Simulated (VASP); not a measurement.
A convergence study with VASP on CdS (wurtzite): one setting is varied, all else stays as given below, so the limit is that of these other settings. ε∞ is the independent-particle value. The 5×5×3 Γ-centred mesh is too coarse for it: it gives too much weight to the small direct gap at Γ, so every ε∞ here is well above the k-converged value, and only the trend with the number of bands is of use.

```yaml
crystal:
  lattice:
    - [2.07000, -3.58534, 0.00000]
    - [2.07000, 3.58534, 0.00000]
    - [0.00000, 0.00000, 6.72000]
  atoms:
    - { symbol: Cd, position: [0.66667, 0.33333, 0.50000] }
    - { symbol: Cd, position: [0.33333, 0.66667, 0.00000] }
    - { symbol: S, position: [0.66667, 0.33333, 0.87700] }
    - { symbol: S, position: [0.33333, 0.66667, 0.37700] }
```

Calculation: LDA (Ceperley-Alder, Perdew-Zunger), VASP's LDA PAW potentials (set 64) (plane waves; VASP). The tightest run used: 550 eV cut-off, 5×5×3 Γ-centred mesh, Gaussian smearing of 0.050 eV, potentials Cd S.

```csv
setting,mean ε∞,bands
NBANDS = 19,6.51,19
NBANDS = 20,7.68,20
NBANDS = 22,8.63,22
NBANDS = 26,9.41,26
```

These are the cheaper rows. Estimate the results at NBANDS = 146, and how far the last row shown lies from them.

```tsv
quantity	tightest run	last row shown is off by
mean ε∞	9.82	-0.41
```

The compound is CdS in the wurtzite structure. The cell was not relaxed at this level.
